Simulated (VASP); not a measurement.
All values below come from LDA (Ceperley-Alder, Perdew-Zunger), VASP's LDA PAW potentials (set 64) (plane waves; VASP).

Input for VASP

**INCAR**
```
SYSTEM = TlBr
PREC = Accurate
ENCUT = 400
EDIFF = 1E-8
NELM = 100
ALGO = Normal
LREAL = .FALSE.
LASPH = .TRUE.
ISMEAR = 0
SIGMA = 0.01
LMAXMIX = 4
LWAVE = .FALSE.
LCHARG = .FALSE.
LEPSILON = .TRUE.
```

### KPOINTS
```
K-points
0
G
  7 7 7
0 0 0
```

File POSCAR:
```
TlBr
1.0
  3.8407836526   0.0000000000   0.0000000000
  0.0000000000   3.8407836526   0.0000000000
  0.0000000000   0.0000000000   3.8407836526
Tl Br
1 1
Direct
  0.0000000000   0.0000000000   0.0000000000
  0.5000000000   0.5000000000   0.5000000000
```

POTCAR, in this order: Tl_d Br (LDA.64 set). Program: vasp_std.

The resulting files:

### OUTCAR
```
 ion  position               nearest neighbor table
   1  0.000  0.000  0.000-   2 3.33   2 3.33   2 3.33   2 3.33   2 3.33   2 3.33   2 3.33   2 3.33
  LATTYP: Found a simple cubic cell.
 ALAT       =     3.8407836526
 Subroutine PRICEL returns:
 Original cell was already a primitive cell.
 Subroutine GETGRP returns: Found 48 space group operations
The static configuration has the point symmetry O_h .
The dynamic configuration has the point symmetry O_h .
 Subroutine INISYM returns: Found 48 space group operations
 Subroutine IBZKPT returns following result:
 Found     20 irreducible k-points:

 Following reciprocal coordinates:
            Coordinates               Weight
  0.000000  0.000000  0.000000      1.000000
  0.142857  0.000000  0.000000      6.000000
  0.285714  0.000000  0.000000      6.000000
  0.428571  0.000000  0.000000      6.000000
  0.142857  0.142857  0.000000     12.000000
  0.285714  0.142857  0.000000     24.000000
  0.428571  0.142857  0.000000     24.000000
  0.285714  0.285714  0.000000     12.000000
  0.428571  0.285714  0.000000     24.000000
  0.428571  0.428571  0.000000     12.000000
  0.142857  0.142857  0.142857      8.000000
  0.285714  0.142857  0.142857     24.000000
  0.428571  0.142857  0.142857     24.000000
  0.285714  0.285714  0.142857     24.000000
  0.428571  0.285714  0.142857     48.000000
  0.428571  0.428571  0.142857     24.000000
  0.285714  0.285714  0.285714      8.000000
  0.428571  0.285714  0.285714     24.000000
  0.428571  0.428571  0.285714     24.000000
  0.428571  0.428571  0.428571      8.000000
 Subroutine IBZKPT_HF returns following result:
   k-points           NKPTS =     20   k-points in BZ     NKDIM =     20   number of bands    NBANDS=     14
   number of dos      NEDOS =    301   number of ions     NIONS =      2
   total plane-waves  NPLWV =  21952
   dimension x,y,z NGX =    28 NGY =   28 NGZ =   28
...
```

File OUTCAR:
```


 HEAD OF MICROSCOPIC STATIC DIELECTRIC TENSOR (INDEPENDENT PARTICLE, excluding Hartree and local field effects)
 ------------------------------------------------------
           7.786103     0.000000     0.000000
           0.000000     7.786103     0.000000
           0.000000     0.000000     7.786103
 ------------------------------------------------------

 MACROSCOPIC STATIC DIELECTRIC TENSOR (including local field effects in DFT)
 ------------------------------------------------------
           7.089713    -0.000000     0.000000
          -0.000000     7.089713    -0.000000
           0.000000     0.000000     7.089713
 ------------------------------------------------------

 PIEZOELECTRIC TENSOR (including local field effects)  for field in x, y, z        (e  Angst)
          XX          YY          ZZ          XY          YZ          ZX
  --------------------------------------------------------------------------------
  x     0.00000     0.00000     0.00000     0.00000     0.00000     0.00000
  y     0.00000     0.00000     0.00000     0.00000     0.00000     0.00000
  z     0.00000     0.00000     0.00000     0.00000     0.00000     0.00000

 PIEZOELECTRIC TENSOR (including local field effects)  for field in x, y, z        (C/m^2)
          XX          YY          ZZ          XY          YZ          ZX
  --------------------------------------------------------------------------------
  x     0.00000     0.00000     0.00000     0.00000     0.00000     0.00000
  y     0.00000     0.00000     0.00000     0.00000     0.00000     0.00000
  z     0.00000     0.00000     0.00000     0.00000     0.00000     0.00000

 BORN EFFECTIVE CHARGES (including local field effects) (in |e|, cummulative output)
 ---------------------------------------------------------------------------------
 ion    1
    1     2.25227     0.00000     0.00000
    2    -0.00000     2.25227     0.00000
    3     0.00000     0.00000     2.25227
 ion    2
    1    -2.25227    -0.00000    -0.00000
    2     0.00000    -2.25227    -0.00000
    3    -0.00000    -0.00000    -2.25227
```
(Selected blocks of OUTCAR.)

**OUTCAR**
```
 val. band max:        3.2117715123   @ k =   0.4286   0.0000   0.0000

 cond. band min:       5.2015033827   @ k =   0.4286   0.0000   0.0000


 Fermi energy:         3.3377506136

 k-point     1 :       0.0000    0.0000    0.0000
  band No.  band energies     occupation
      1     -10.9817      2.00000
      2      -6.9018      2.00000
      3      -6.9018      2.00000
      4      -6.6573      2.00000
      5      -6.6573      2.00000
      6      -6.6573      2.00000
      7      -1.5909      2.00000
      8       1.6499      2.00000
      9       1.6499      2.00000
     10       1.6499      2.00000
     11       9.9927      0.00000
     12       9.9927      0.00000
     13      10.9067      0.00000
     14      10.9067      0.00000

 k-point     2 :       0.1429    0.0000    0.0000
  band No.  band energies     occupation
      1     -10.9218      2.00000
      2      -6.8986      2.00000
      3      -6.8677      2.00000
      4      -6.6751      2.00000
      5      -6.6751      2.00000
      6      -6.6557      2.00000
      7      -1.8638      2.00000
      8       1.7606      2.00000
      9       1.7606      2.00000
     10       1.8291      2.00000
     11       8.9324      0.00000
     12      10.1112      0.00000
     13      10.5296      0.00000
     14      10.5296      0.00000

 k-point     3 :       0.2857    0.0000    0.0000
  band No.  band energies     occupation
      1     -10.7796      2.00000
      2      -6.8914      2.00000
      3      -6.7950      2.00000
      4      -6.7147      2.00000
      5      -6.7147      2.00000
      6      -6.6522      2.00000
      7      -2.4239      2.00000
      8       2.0283      2.00000
      9       2.0283      2.00000
     10       2.3684      2.00000
     11       6.9261      0.00000
     12       9.7161      0.00000
     13       9.7161      0.00000
     14      10.4380      0.00000

 k-point     4 :       0.4286    0.0000    0.0000
  band No.  band energies     occupation
...
```

The dielectric response may not be converged in the k-mesh; for small gaps it tends to come out too large. Unless said otherwise, spin-orbit coupling is left out, though it shifts the bands of the heavy elements here.

The structure comes from a computed database's TlBr entry (Pm-3m); how it stands against other phases isn't given here. It was relaxed first, which changed the volume by -11 %.
